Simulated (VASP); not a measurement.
VASP runs on HgS (space group P3_221) share one base input (PBE GGA, plane waves, VASP's PBE PAW potentials (set 64)) and change the settings named in each case.

### POSCAR
```
HgS
1
    4.4307100000     0.0000000000     0.0000000000
   -2.2153550000     3.8371070000     0.0000000000
    0.0000000000     0.0000000000     9.7455900000
Hg S
3 3
Direct
  0.2415500000   0.0000000000   0.6666670000
  0.0000000000   0.2415500000   0.3333330000
  0.7584500000   0.7584500000   0.0000000000
  0.5434900000   0.0000000000   0.1666670000
  0.0000000000   0.5434900000   0.8333330000
  0.4565100000   0.4565100000   0.5000000000
```

### INCAR
```
SYSTEM = HgS
PREC = Accurate
ENCUT = 300
EDIFF = 1E-6
NELM = 100
ALGO = Normal
LREAL = .FALSE.
LASPH = .TRUE.
ISMEAR = 0
SIGMA = 0.01
GGA = PE
LMAXMIX = 6
LWAVE = .FALSE.
LCHARG = .FALSE.
ISIF = 2
```

**KPOINTS**
```
K-points
0
G
 5 5 2
```

POTCAR, in this order: Hg S (PBE.64 set). Program: vasp_std.

```csv
change,E(σ→0) (eV/atom),pressure (GPa)
base run,-2.2782,-0.58
"GGA removed, POTCAR Hg S (LDA.64 set)",[?],[?]
"GGA_COMPAT = .FALSE., LNONCOLLINEAR = .TRUE., LSORBIT = .TRUE., MAGMOM = 0.0 0.0 0.0 0.0 0.0 0.0 0.0 0.0 0.0 0.0 0.0 0.0 0.0 0.0 0.0 0.0 0.0 0.0, program vasp_ncl",[?],[?]
KPOINTS 4×4×2 Γ-centred mesh,-2.2770,-0.55
```

### Question
What belongs in the gaps?

### Answer

- GGA_COMPAT = .FALSE., LNONCOLLINEAR = .TRUE., LSORBIT = .TRUE., MAGMOM = 0.0 0.0 0.0 0.0 0.0 0.0 0.0 0.0 0.0 0.0 0.0 0.0 0.0 0.0 0.0 0.0 0.0 0.0, program vasp_ncl, E(σ→0) (eV/atom): -2.4135
- GGA_COMPAT = .FALSE., LNONCOLLINEAR = .TRUE., LSORBIT = .TRUE., MAGMOM = 0.0 0.0 0.0 0.0 0.0 0.0 0.0 0.0 0.0 0.0 0.0 0.0 0.0 0.0 0.0 0.0 0.0 0.0, program vasp_ncl, pressure (GPa): -0.93
- GGA removed, POTCAR Hg S (LDA.64 set), E(σ→0) (eV/atom): -2.8936
- GGA removed, POTCAR Hg S (LDA.64 set), pressure (GPa): -5.01

Energies of different potentials or functionals have different zeros. Unless said otherwise, spin-orbit coupling is left out, though it shifts the bands of the heavy elements here.

The structure comes from a computed database's HgS entry. The cell was not relaxed at this level, and it may have been scaled.
